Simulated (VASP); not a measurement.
```
CELL_PARAMETERS angstrom
      0.00000     2.94667     2.94667
      2.94667     0.00000     2.94667
      2.94667     2.94667     0.00000
ATOMIC_POSITIONS crystal
  N  0.00000 0.00000 0.00000
  Fe 0.50000 0.50000 0.50000
  Fe 0.25000 0.25000 0.25000
  Fe 0.75000 0.75000 0.75000
```
Starting moments (μB, in the order of the record's atoms N Fe Fe Fe): 0.0 4.0 4.0 4.0.

The base run (VASP): PBE GGA, plane waves, VASP's PBE PAW potentials (set 64). Numerical set-up: 520 eV cut-off, 6×6×6 Γ-centred mesh, Gaussian smearing of 0.050 eV, potentials N Fe.

One setting is varied; ΔE counts from the base run. The base run took about 30 core-seconds. Times come from single runs on busy shared machines, so they are rough: good to a factor of about 2.

```csv
setting,cost over the base run,electronic steps,ΔE (meV/atom)
base run,reference,18,0.0
"AMIX = 0.2, BMIX = 1.0, IMIX = 4",within a factor of 2,18,0.0
"AMIX = 1.0, BMIX = 1.0, IMIX = 4",about 2 times,30,147.9
"AMIX = 0.1, BMIX = 3.0, IMIX = 1",about 5 times,75,0.0
"AMIX = 0.05, BMIX = 1.0, IMIX = 1",?,?,0.0
```

Question: What belongs in the gaps?

Answer: 
- AMIX = 0.05, BMIX = 1.0, IMIX = 1, cost over the base run: about 6 times
- AMIX = 0.05, BMIX = 1.0, IMIX = 1, electronic steps: 93

The run with AMIX = 1.0 ended in another, higher electronic state, 147.9 meV/atom above the base run. Mixing does not change the energy of a given converged state, but it can decide which state a magnetic system reaches.

Left out are runs that failed, have no time on record or changed the cell.

The structure was generated: Fe3N was put into the D03 type (Fm-3m), which need not be its known phase. The cell was not relaxed at this level.
